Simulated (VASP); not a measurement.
# Zr2P (P4/mmm) in VASP: notebook

The runs below take Zr2P through single point, relaxation of cell and atoms, with PBE.

Program: VASP 6.6.1. These are calculated values, not measurements. Logs are shortened: lines on timing, memory, paths and dates and some standing lists are left out, and cuts for length are marked.

### 1 The cell of the first run

The structure is tetragonal, space group P4/mmm (No. 123). The conventional cell has a = 4.201 Å, b = 4.201 Å, c = 2.768 Å, α = 90.00°, β = 90.00°, γ = 90.00°. Within 3.3 Å of Zr (site symmetry mmm) lie 4 P at 2.52 Å and 6 Zr at 2.77 to 2.97 Å. P (site symmetry 4/mmm) has 8 Zr at 2.52 Å and 2 P at 2.77 Å within 3.3 Å.

### 2 Single point, PBE

INCAR reads:

```
ALGO = Normal ; EDIFF = 1E-6
ENCUT = 500 ; GGA = PE
GGA_COMPAT = False ; ISIF = 2
ISMEAR = 0 ; LASPH = True
LCHARG = False ; LREAL = False
LWAVE = False ; NBANDS = 22
NELM = 120 ; PREC = Accurate
SIGMA = 0.1
```

KPOINTS reads:

```
k-points
0
Gamma
  4 4 6
```

POSCAR reads:

```
Zr2P
1.0
    4.2014442954      0.0000000000      0.0000000000
    0.0000000000      4.2014442954      0.0000000000
    0.0000000000      0.0000000000      2.7677279714
Zr P
2 1
Direct
    0.0000000000      0.5000000000      0.5000000000
    0.5000000000      0.0000000000      0.5000000000
    0.0000000000      0.0000000000      0.0000000000
```

Potentials or basis: VASP PAW PBE potentials, release 64 (Zr_sv, P).

On the command line:

```sh
> cat potpaw_PBE.64/Zr_sv/POTCAR potpaw_PBE.64/P/POTCAR > POTCAR
> mpirun -np 1 vasp_std > vasp.out
```

OUTCAR:

```text
EDIFF = 1E-6
   ENCUT = 500
   GGA = PE
   ISIF = 2
   ISMEAR = 0
   LASPH = True
   LREAL = False
   NELM = 120
   PREC = Accurate

 ion  position               nearest neighbor table
   1  0.000  0.500  0.500-   3 2.52   3 2.52   3 2.52   3 2.52   2 2.97   2 2.97   2 2.97   2 2.97

   2  0.500  0.000  0.500-   3 2.52   3 2.52   3 2.52   3 2.52   1 2.97   1 2.97   1 2.97   1 2.97

   3  0.000  0.000  0.000-   1 2.52   2 2.52   1 2.52   2 2.52   1 2.52   1 2.52   2 2.52   2 2.52

  LATTYP: Found a simple tetragonal cell.
 ALAT       =     4.2014442954
 C/A-ratio  =     0.6587563173

  Lattice vectors:

 A1 = (   4.2014442954,   0.0000000000,   0.0000000000)
 A2 = (   0.0000000000,   4.2014442954,   0.0000000000)
 A3 = (   0.0000000000,   0.0000000000,   2.7677279714)

Analysis of symmetry for initial positions (statically):
=====================================================================
 Subroutine PRICEL returns:
 Original cell was already a primitive cell.

 Routine SETGRP: Setting up the symmetry group for a
 simple tetragonal supercell.

 Subroutine GETGRP returns: Found 16 space group operations
 (whereof 16 operations were pure point group operations)
 out of a pool of 16 trial point group operations.

The static configuration has the point symmetry D_4h.

Analysis of symmetry for dynamics (positions and initial velocities):
=====================================================================
 Subroutine PRICEL returns:
 Original cell was already a primitive cell.

 Routine SETGRP: Setting up the symmetry group for a
 simple tetragonal supercell.

 Subroutine GETGRP returns: Found 16 space group operations
 (whereof 16 operations were pure point group operations)
 out of a pool of 16 trial point group operations.

The dynamic configuration has the point symmetry D_4h.

 Subroutine INISYM returns: Found 16 space group operations
 (whereof 16 operations are pure point group operations),
 and found     1 'primitive' translations

----------------------------------------------------------------------------------------

                                     Primitive cell

[... 83 lines left out ...]
   ISTART =      0    job   : 0-new  1-cont  2-samecut
   ICHARG =      2    charge: 1-file 2-atom 10-const
   ISPIN  =      1    spin polarized calculation?
   LNONCOLLINEAR =      F non collinear calculations
   LSORBIT =      F    spin-orbit coupling
   LASPH  =      T    aspherical Exc in radial PAW
   ENCUT  =  500.0 eV  36.75 Ry    6.06 a.u.   7.66  7.66  5.05*2*pi/ulx,y,z
   NELM   =    120;   NELMIN=  2; NELMDL= -5     # of ELM steps
   EDIFF  = 0.1E-05   stopping-criterion for ELM
   LREAL  =      F    real-space projection
   EDIFFG = 0.1E-04   stopping-criterion for IOM
   NSW    =      0    number of steps for IOM
   IBRION =     -1    ionic relax: 0-MD 1-quasi-New 2-CG
   NFREE  =      0    steps in history (QN), initial steepest desc. (CG)
   ISIF   =      2    stress and relaxation
   ISYM   =      2    0-nonsym 1-usesym 2-fastsym
   POTIM  = 0.5000    time-step for ionic-motion
   TEBEG  =    0.0;   TEEND  =   0.0 temperature during run
   PSTRESS=    0.0 pullay stress
   NELECT =      29.0000    total number of electrons
   NUPDOWN=      -1.0000    fix difference up-down
   EMIN   =  10.00;   EMAX   =-10.00  energy-range for DOS
   EFERMI =   0.00;   METHOD = LEGACY
   ISMEAR =     0;   SIGMA  =   0.10  broadening in eV -4-tet -1-fermi 0-gaus
   EFERMI_NEDOS =   21; number of points for ismear=-14 and -15
   IALGO  =     38    algorithm
   IMIX   =      4    mixing-type and parameters
     AMIX     =   0.40;   BMIX     =  1.00
     AMIX_MAG =   1.60;   BMIX_MAG =  1.00
  volume/ion in A,a.u.               =      16.29       109.90
  Fermi-wavevector in a.u.,A,eV,Ry     =   1.375838  2.599957 25.754878  1.892930
  Thomas-Fermi vector in A             =   2.501137
   LORBIT       =      0    0 simple, 1 ext, 2 COOP (PROOUT), +10 PAW based schemes
   GGA     = PE    functional components
   LHFCALC =     F    Hartree Fock is set to
   AEXX    =    0.0000 exact exchange contribution
   IVDW    =     0    specifies the selected vdW correction
   LEPSILON=     F    determine dielectric tensor
   LRPA    =     F    only Hartree local field effects (RPA)
 non-spin polarized calculation
 Gauss-broadening in eV      SIGMA  =   0.10
  energy-cutoff  :      500.00
  volume of cell :       48.86
 maximum number of plane-waves:      1266
 NGX is ok and might be reduce to    32
   NGX = 15   NGY = 15   NGZ = 11

 number of electron      29.0000003 magnetization

 Free energy of the ion-electron system (eV)
  ---------------------------------------------------
  ext. energy  EPLUGINS =         0.00000000
  ---------------------------------------------------
  free energy    TOTEN  =       -22.38245935 eV

  energy without entropy =      -22.36854445  energy(sigma->0) =      -22.37550190

 E-fermi :  11.8345     XC(G=0): -12.0521

 val. band max:       11.7993168251   @ k =   0.5000   0.2500   0.3333
 cond. band min:      11.8614070850   @ k =   0.5000   0.0000   0.1667
 fundamental gap:      0.0620902599
 Fermi energy:        11.8345161243

 k-point     1 :       0.0000    0.0000    0.0000
  band No.  band energies     occupation
      1     -36.6379      2.00000
      2     -36.3838      2.00000
      3     -15.2896      2.00000
      4     -15.2896      2.00000
      5     -14.2301      2.00000
      6     -14.2301      2.00000
[... 589 lines left out ...]
     21      17.0900      0.00000
     22      19.5797      0.00000

------------------------ aborting loop because EDIFF is reached ----------------------------------------

  FORCE on cell =-STRESS in cart. coord.  units (eV):
  Direction    XX          YY          ZZ          XY          YZ          ZX
  --------------------------------------------------------------------------------------
  -------------------------------------------------------------------------------------
  Total       10.7076834     10.7076834     19.0747360      0.0000000     -0.0000000      0.0000000
  in kB      351.1441853    351.1441853    625.5305094      0.0000000     -0.0000000      0.0000000
  external PRESSURE =     442.6062933 kB  Pullay stress =       0.0000000 kB

 VOLUME and BASIS-vectors are now :
 -----------------------------------------------------------------------------
  energy-cutoff  :      500.00
  volume of cell :       48.86
      direct lattice vectors                 reciprocal lattice vectors
     4.201444295  0.000000000  0.000000000     0.238013390  0.000000000  0.000000000
     0.000000000  4.201444295  0.000000000     0.000000000  0.238013390  0.000000000
     0.000000000  0.000000000  2.767727971     0.000000000  0.000000000  0.361307184

 POSITION                                       TOTAL-FORCE (eV/Angst)
 -----------------------------------------------------------------------------------
      0.00000      2.10072      1.38386         0.000000      0.000000      0.000000
      2.10072      0.00000      1.38386         0.000000      0.000000      0.000000
      0.00000      0.00000      0.00000         0.000000      0.000000      0.000000
 -----------------------------------------------------------------------------------
    total drift:                                0.000000      0.000000     -0.000000

  FREE ENERGIE OF THE ION-ELECTRON SYSTEM (eV)
  ---------------------------------------------------
  free  energy   TOTEN  =       -22.3824593540 eV

  energy  without entropy=      -22.3685444496  energy(sigma->0) =      -22.37550190
```

Run time: 12 s. Hardware: 1 thread of Intel Xeon (Emerald Rapids), shared host; peak memory 0.16 GiB.

What came out:

```
Free energy            : -22.3825 eV
Pressure               : 44.3 GPa
Band gap on the k mesh : zero (an odd number of electrons rules out a gap without spin polarisation)
```

Stress tensor (GPa, compression positive):
```
35.11  0.00  0.00
 0.00 35.11  0.00
 0.00  0.00 62.55
```

Levels at points of the mesh, in eV from the Fermi level:
```csv
k point,band 12,band 13,band 14,band 15,band 16,band 17,band 18,band 19
"(0.00, 0.00, 0.00)",-2.58,-2.51,-2.51,-1.68,2.37,2.41,2.41,4.11
"(0.50, 0.00, 0.00)",-2.38,-1.73,-0.93,-0.63,0.08,1.68,2.89,3.71
"(0.50, 0.50, 0.00)",-1.59,-1.59,-1.19,-0.38,0.74,0.74,3.23,5.21
"(0.00, 0.00, 0.50)",-6.08,-1.34,-1.03,0.71,0.71,3.16,5.16,6.45
"(0.50, 0.00, 0.50)",-3.72,-1.11,0.26,0.81,1.06,1.42,1.59,2.34
"(0.50, 0.50, 0.50)",-1.91,-1.91,-1.64,-1.64,0.08,2.14,2.14,2.40
```

Caveat: the k points lie up to 0.38 Å⁻¹ apart, too coarse for converged energies and pressures of a metal.

### 3 Relaxation of cell and atoms, PBE

INCAR reads:

```
ALGO = Normal ; EDIFF = 1E-7
EDIFFG = -0.04 ; ENCUT = 500
GGA = PE ; GGA_COMPAT = False
IBRION = 2 ; ISIF = 3
ISMEAR = 0 ; LASPH = True
LCHARG = False ; LREAL = False
LWAVE = False ; NELM = 120
NELMIN = 4 ; NSW = 90
PREC = Accurate ; SIGMA = 0.1
```

KPOINTS is that of step 2.

POSCAR is that of step 2.

Potentials or basis: VASP PAW PBE potentials, release 64 (Zr_sv, P).

On the command line:

```sh
> cat potpaw_PBE.64/Zr_sv/POTCAR potpaw_PBE.64/P/POTCAR > POTCAR
> mpirun -np 1 vasp_std > vasp.out
```

Wall time 3.6 min (1 thread of Intel Xeon 8481C, shared host); peak memory 0.17 GiB.

The run converged. Its results:

```yaml
Free_energy: -24.4448 eV
Relaxed_volume: 20.78 Å³/atom
Relaxed_cell: a = 4.262 Å, b = 4.262 Å, c = 3.432 Å, α = 90.00°, β = 90.00°, γ = 90.00°
Space_group_after_relaxing_to_0.1_Å: P4/mmm (No. 123)
Energy_gained_by_relaxing: 687.4 meV/atom
Ionic_steps: 11
Pressure_after_relaxing: 0.0 GPa
Band_gap_on_the_k_mesh: zero (an odd number of electrons rules out a gap without spin polarisation)
```

Stress tensor (GPa, compression positive):
```
 0.08  0.00  0.00
 0.00  0.08  0.00
 0.00  0.00 -0.06
```

Step by step:
```csv
step,energy change (eV),largest force (eV/Å),pressure (GPa),volume (Å³)
1,0.0000,0.0000,44.26,48.86
2,0.1559,0.0000,-19.50,87.72
3,-1.7321,0.0000,-3.71,64.25
4,-1.7377,0.0000,-2.58,63.53
5,-1.7385,0.0000,-2.05,63.21
6,-2.0051,0.0000,-0.44,62.43
7,-2.0560,0.0000,1.53,61.58
8,-2.0602,0.0000,0.99,61.80
9,-2.0603,0.0000,1.09,61.76
10,-2.0598,0.0000,-1.11,62.98
11,-2.0623,0.0000,0.03,62.33
```

Final structure:
```yaml
crystal:
  lattice:
    - [4.26191, 0.00000, 0.00000]
    - [0.00000, 4.26191, 0.00000]
    - [0.00000, 0.00000, 3.43162]
  atoms:
    - { symbol: Zr, position: [0.00000, 0.50000, 0.50000] }
    - { symbol: Zr, position: [0.50000, 0.00000, 0.50000] }
    - { symbol: P, position: [0.00000, 0.00000, 0.00000] }
```

Levels at points of the mesh, in eV from the Fermi level:
```tsv
k point	band 11	band 12	band 13	band 14	band 15	band 16	band 17	band 18
(0.00, 0.00, 0.00)	-2.26	-2.26	-2.15	-1.92	-0.82	-0.63	0.46	0.46
(0.50, 0.00, 0.00)	-2.75	-2.32	-1.49	-0.99	0.09	0.53	1.10	1.93
(0.50, 0.50, 0.00)	-5.38	-3.41	-0.86	-0.86	-0.19	0.80	1.49	1.49
(0.00, 0.00, 0.50)	-4.59	-4.59	-2.06	-1.35	1.78	1.78	2.11	3.71
(0.50, 0.00, 0.50)	-4.14	-3.77	-0.20	0.07	0.69	0.92	1.03	1.52
(0.50, 0.50, 0.50)	-2.70	-2.68	-2.68	-1.52	-1.52	1.71	1.91	1.91
```

Caveat: the k points lie up to 0.37 Å⁻¹ apart in the final cell, too coarse for converged energies and pressures of a metal; the volume moved by over 15 % at a fixed basis, so the end points are rough.

The gap in the log of VASP goes by the Fermi energy; the results here count the filled bands.